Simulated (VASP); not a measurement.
All values below come from PBE GGA, VASP's PBE PAW potentials (set 64) (plane waves; VASP).

The input files of a VASP run:

### POSCAR
```
Mg(AlGe)2
1
    4.0935600000     0.0000000000     0.0000000000
   -2.0467800000     3.5451270000     0.0000000000
    0.0000000000     0.0000000000     6.7541200000
Mg Al Ge
1 2 2
Direct
  0.0000000000   0.0000000000   0.0000000000
  0.6666670000   0.3333330000   0.3675900000
  0.3333330000   0.6666670000   0.6324100000
  0.6666670000   0.3333330000   0.7569500000
  0.3333330000   0.6666670000   0.2430500000
```

### KPOINTS
```
K-points
0
gamma
8 8 4
```

INCAR:
```
ALGO  =  Normal
EDIFF  =  1E-6
ENCUT  =  650
GGA  =  PE
ISIF  =  2
ISMEAR  =  1
LASPH  =  T
LCHARG  =  F
LMAXMIX  =  4
LREAL  =  F
LWAVE  =  F
NELM  =  100
PREC  =  Accurate
SIGMA  =  0.1
SYSTEM  =  Mg(AlGe)2
```

POTCAR, in this order: Mg Al Ge_d (PBE.64 set). Program: vasp_std.

Output

OSZICAR:
```
       N       E                     dE             d eps       ncg     rms          rms(c)
DAV:   1     0.270257276706E+03    0.27026E+03   -0.20311E+04  1708   0.363E+03
DAV:   2     0.235002224566E+02   -0.24676E+03   -0.24184E+03  1540   0.739E+02
DAV:   3    -0.173951412678E+02   -0.40895E+02   -0.40575E+02  1858   0.176E+02
DAV:   4    -0.190532447432E+02   -0.16581E+01   -0.16561E+01  1828   0.400E+01
DAV:   5    -0.190936882797E+02   -0.40444E-01   -0.40441E-01  2006   0.666E+00    0.464E+00
DAV:   6    -0.185732150735E+02    0.52047E+00   -0.71402E-01  1936   0.376E+00    0.257E+00
DAV:   7    -0.184432436894E+02    0.12997E+00   -0.49178E-01  1742   0.372E+00    0.605E-01
DAV:   8    -0.184407833418E+02    0.24603E-02   -0.47400E-02  1834   0.207E+00    0.260E-01
DAV:   9    -0.184407115908E+02    0.71751E-04   -0.57446E-03  1822   0.586E-01    0.871E-02
DAV:  10    -0.184405495642E+02    0.16203E-03   -0.73693E-04  1764   0.203E-01    0.254E-02
DAV:  11    -0.184405672442E+02   -0.17680E-04   -0.96393E-05  1890   0.600E-02    0.121E-02
DAV:  12    -0.184405655271E+02    0.17171E-05   -0.13812E-05  1518   0.201E-02    0.346E-03
DAV:  13    -0.184405660212E+02   -0.49412E-06   -0.19181E-06  1478   0.107E-02
   1 F= -.18440566E+02 E0= -.18440192E+02  d E =-.112192E-02
```

### OUTCAR
```
------------------------ aborting loop because EDIFF is reached ----------------------------------------
  FORCE on cell =-STRESS in cart. coord.  units (eV):
  Direction    XX          YY          ZZ          XY          YZ          ZX
  --------------------------------------------------------------------------------------
  Total        1.3288824      1.3288824      0.9448118     -0.0000000      0.0000000      0.0000000
  in kB       21.7217789     21.7217795     15.4437998     -0.0000000      0.0000000      0.0000000
  external PRESSURE =      19.6291194 kB  Pullay stress =       0.0000000 kB
  volume of cell :       98.02
      direct lattice vectors                 reciprocal lattice vectors
     4.093560000  0.000000000  0.000000000     0.244286147  0.141038671  0.000000000
    -2.046780000  3.545127000  0.000000000     0.000000000  0.282077342  0.000000000
     0.000000000  0.000000000  6.754120000     0.000000000  0.000000000  0.148057778
 POSITION                                       TOTAL-FORCE (eV/Angst)
 -----------------------------------------------------------------------------------
      0.00000      0.00000      0.00000         0.000000      0.000000      0.000000
      2.04678      1.18171      2.48275         0.000000     -0.000000      0.024207
     -0.00000      2.36342      4.27137         0.000000      0.000000     -0.024207
      2.04678      1.18171      5.11253        -0.000000     -0.000000      0.296944
     -0.00000      2.36342      1.64159        -0.000000      0.000000     -0.296944
 -----------------------------------------------------------------------------------
    total drift:                               -0.000000      0.000000      0.000000
  FREE ENERGIE OF THE ION-ELECTRON SYSTEM (eV)
  ---------------------------------------------------
  free  energy   TOTEN  =       -18.4405660212 eV

  energy  without entropy=      -18.4394440995  energy(sigma->0) =      -18.44019205
```
(Selected blocks of OUTCAR.)

The structure comes from a computed database's Al2MgGe2 entry (P-3m1); how it stands against other phases isn't given here. The cell was not relaxed at this level. The run is one of a series of settings (ENCUT = 650 against the base run), some of them coarse on purpose.
